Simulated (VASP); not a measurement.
Calculation: PBE GGA, VASP's PBE PAW potentials (set 64) (plane waves; VASP).

Input for VASP

### POSCAR
```
MoSe2
3.3201040
  0.4999998793  -0.8660253252   0.0000000000
  0.4999998793   0.8660253252   0.0000000000
  0.0000000000   0.0000000000   4.2289621676
Mo Se
2 4
Cart
  0.4999998793   0.2886756857   1.0572405419
  0.4999998793  -0.2886756857   3.1717216257
  0.4999998793   0.2886756857   3.6750752213
  0.4999998793  -0.2886756857   1.5605941375
  0.4999998793  -0.2886756857   0.5538869463
  0.4999998793   0.2886756857   2.6683680301
```

File KPOINTS:
```
Automatic mesh
0
Gamma
9 9 2
0 0 0
```

**INCAR**
```
# general
SYSTEM  =MoSe2
PREC    =Accurate
ENCUT   =400
LREAL   =.FALSE.
LASPH   =.TRUE.

# electronic loop
EDIFF   =1E-8
NELM    =100
ALGO    =Normal
LMAXMIX =4

# smearing
ISMEAR  =0
SIGMA   =0.01

# functional
GGA     =PE

# ions
IBRION  =8
NSW     =1

# output
LWAVE   =.FALSE.
LCHARG  =.FALSE.

# other
LEPSILON=.TRUE.
```

POTCAR, in this order: Mo_sv Se (PBE.64 set). Program: vasp_std.

Output of the run:

File OUTCAR:
```
 ion  position               nearest neighbor table
   1  0.333  0.667  0.250-   4 2.54   5 2.54   4 2.54   5 2.54   4 2.54   5 2.54
   2  0.667  0.333  0.750-   3 2.54   6 2.54   3 2.54   6 2.54   3 2.54   6 2.54
   3  0.333  0.667  0.869-   2 2.54   2 2.54   2 2.54
   4  0.667  0.333  0.369-   1 2.54   1 2.54   1 2.54
   5  0.667  0.333  0.131-   1 2.54   1 2.54   1 2.54
   6  0.333  0.667  0.631-   2 2.54   2 2.54   2 2.54
  LATTYP: Found a hexagonal cell.
 ALAT       =     3.3201035737
 C/A-ratio  =     4.2289627106
 Subroutine PRICEL returns:
 Original cell was already a primitive cell.
 Subroutine GETGRP returns: Found 24 space group operations
The static configuration has the point symmetry D_3d.
 The point group associated with its full space group is D_6h.
The dynamic configuration has the point symmetry D_3d.
 Subroutine INISYM returns: Found 24 space group operations
 Subroutine IBZKPT returns following result:
 Found     24 irreducible k-points:

 Following reciprocal coordinates:
            Coordinates               Weight
  0.000000  0.000000  0.000000      1.000000
  0.111111  0.000000  0.000000      6.000000
  0.222222  0.000000  0.000000      6.000000
  0.333333 -0.000000  0.000000      6.000000
  0.444444  0.000000  0.000000      6.000000
  0.111111  0.111111  0.000000      6.000000
  0.222222  0.111111  0.000000     12.000000
  0.333333  0.111111  0.000000     12.000000
  0.444444  0.111111  0.000000      6.000000
  0.222222  0.222222  0.000000      6.000000
  0.333333  0.222222  0.000000     12.000000
  0.333333  0.333333  0.000000      2.000000
  0.000000  0.000000  0.500000      1.000000
  0.111111  0.000000  0.500000      6.000000
  0.222222  0.000000  0.500000      6.000000
  0.333333 -0.000000  0.500000      6.000000
  0.444444  0.000000  0.500000      6.000000
  0.111111  0.111111  0.500000      6.000000
...
```

**OUTCAR**
```


 HEAD OF MICROSCOPIC STATIC DIELECTRIC TENSOR (INDEPENDENT PARTICLE, excluding Hartree and local field effects)
 ------------------------------------------------------
          16.343020     0.000000     0.000000
           0.000000    16.343025    -0.000000
           0.000000     0.000000     9.450541
 ------------------------------------------------------

 MACROSCOPIC STATIC DIELECTRIC TENSOR (including local field effects in DFT)
 ------------------------------------------------------
          15.627532     0.000000     0.000000
           0.000000    15.627536    -0.000000
           0.000000     0.000000     5.381716
 ------------------------------------------------------

 PIEZOELECTRIC TENSOR (including local field effects)  for field in x, y, z        (e  Angst)
          XX          YY          ZZ          XY          YZ          ZX
  --------------------------------------------------------------------------------
  x     0.00000     0.00000     0.00000     0.00000     0.00000     0.00000
  y     0.00000     0.00000     0.00000     0.00000     0.00000     0.00000
  z     0.00000     0.00000     0.00000     0.00000     0.00000     0.00000

 PIEZOELECTRIC TENSOR (including local field effects)  for field in x, y, z        (C/m^2)
          XX          YY          ZZ          XY          YZ          ZX
  --------------------------------------------------------------------------------
  x     0.00000     0.00000     0.00000     0.00000     0.00000     0.00000
  y     0.00000     0.00000     0.00000     0.00000     0.00000     0.00000
  z     0.00000     0.00000     0.00000     0.00000     0.00000     0.00000

 BORN EFFECTIVE CHARGES (including local field effects) (in |e|, cummulative output)
 ---------------------------------------------------------------------------------
 ion    1
    1    -1.75273     0.00000     0.00000
    2     0.00000    -1.75273     0.00000
    3     0.00000     0.00000    -0.60136
 ion    2
    1    -1.75273     0.00000     0.00000
    2     0.00000    -1.75273     0.00000
    3    -0.00000     0.00000    -0.60136
 ion    3
    1     0.87636     0.00000     0.00000
    2     0.00000     0.87636    -0.00000
    3    -0.00000     0.00000     0.30068
 ion    4
    1     0.87636    -0.00000     0.00000
    2     0.00000     0.87636     0.00000
    3     0.00000    -0.00000     0.30068
 ion    5
    1     0.87636    -0.00000    -0.00000
    2     0.00000     0.87636    -0.00000
    3     0.00000     0.00000     0.30068
 ion    6
    1     0.87636     0.00000    -0.00000
    2     0.00000     0.87636     0.00000
    3     0.00000    -0.00000     0.30068

   1 f  =   10.279530 THz    64.588194 2PiTHz  342.888224 cm-1    42.512702 meV

   2 f  =   10.238336 THz    64.329363 2PiTHz  341.514133 cm-1    42.342337 meV

   3 f  =    8.290478 THz    52.090610 2PiTHz  276.540582 cm-1    34.286647 meV

   4 f  =    8.290477 THz    52.090602 2PiTHz  276.540540 cm-1    34.286642 meV

   5 f  =    8.289585 THz    52.084999 2PiTHz  276.510796 cm-1    34.282954 meV

   6 f  =    8.289584 THz    52.084992 2PiTHz  276.510754 cm-1    34.282949 meV

   7 f  =    7.051273 THz    44.304455 2PiTHz  235.205148 cm-1    29.161709 meV

   8 f  =    7.048161 THz    44.284901 2PiTHz  235.101339 cm-1    29.148838 meV

   9 f  =    4.865744 THz    30.572368 2PiTHz  162.303733 cm-1    20.123089 meV

  10 f  =    4.865743 THz    30.572364 2PiTHz  162.303709 cm-1    20.123086 meV

  11 f  =    4.852917 THz    30.491774 2PiTHz  161.875874 cm-1    20.070041 meV

  12 f  =    4.852916 THz    30.491770 2PiTHz  161.875850 cm-1    20.070038 meV

  13 f  =    0.570750 THz     3.586128 2PiTHz   19.038169 cm-1     2.360431 meV

  14 f  =    0.399306 THz     2.508913 2PiTHz   13.319410 cm-1     1.651396 meV

  15 f  =    0.399306 THz     2.508912 2PiTHz   13.319408 cm-1     1.651395 meV

  16 f/i=    0.001150 THz     0.007226 2PiTHz    0.038361 cm-1     0.004756 meV

  17 f/i=    0.003518 THz     0.022107 2PiTHz    0.117363 cm-1     0.014551 meV

  18 f/i=    0.003518 THz     0.022107 2PiTHz    0.117363 cm-1     0.014551 meV

 MACROSCOPIC STATIC DIELECTRIC TENSOR IONIC CONTRIBUTION
 ------------------------------------------------------
           0.494271     0.000000    -0.000000
           0.000000     0.494271     0.000000
          -0.000000     0.000000     0.038147
 ------------------------------------------------------

 ELASTIC MODULI CONTR FROM IONIC RELAXATION (kBar)
 Direction    XX          YY          ZZ          XY          YZ          ZX
 --------------------------------------------------------------------------------
 XX        -321.7508   -180.4866   -722.6321      0.0000     -0.0000     -0.0000
 YY        -180.4866   -321.7510   -722.6323     -0.0000      0.0000     -0.0000
 ZZ        -722.6321   -722.6323  -2079.4836     -0.0000      0.0000     -0.0000
 XY           0.0000     -0.0000     -0.0000    -70.6322      0.0000     -0.0000
 YZ           0.0000     -0.0000      0.0000      0.0000  -1038.0714      0.0000
 ZX          -0.0000     -0.0000     -0.0000     -0.0000      0.0000   -876.3062
 --------------------------------------------------------------------------------
...
```
(Selected blocks of OUTCAR.)

The dielectric response may not be converged in the k-mesh; for small gaps it tends to come out too large. Without a dispersion term in the relaxation, distances and binding between the weakly bound layers, chains or molecules are unreliable, and so is what depends on them.

The compound is MoSe2 in the 2H layered structure. It was relaxed first, which changed the volume by +11 %.
